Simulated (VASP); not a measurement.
```
CELL_PARAMETERS angstrom
      0.00000     2.34605     2.34605
      2.34605     0.00000     2.34605
      2.34605     2.34605     0.00000
ATOMIC_POSITIONS crystal
  Na 0.00000 0.00000 0.00000
  F  0.49467 0.50533 0.49467
```

Calculation: PBE GGA, VASP's PBE PAW potentials (set 64) (plane waves; VASP). Run with 600 eV cut-off, 10×10×10 Γ-centred mesh, Gaussian smearing of 0.050 eV, potentials Na_pv F.

Task: Give the force on each atom (eV/Å).

Result: 
```
atom     Fx      Fy     Fz
----  -----  ------  -----
Na1   0.000  -0.051  0.000
F2    0.000   0.051  0.000
```

Task: Give the stress tensor in GPa (positive for a compressed cell).

Result: 
```
0.03  0.00  0.00
0.00  0.10  0.00
0.00  0.00  0.03
```
The pressure is its mean diagonal, 0.05 GPa.

The compound is NaF in the rock salt structure. This cell was strained or had an atom moved on purpose.
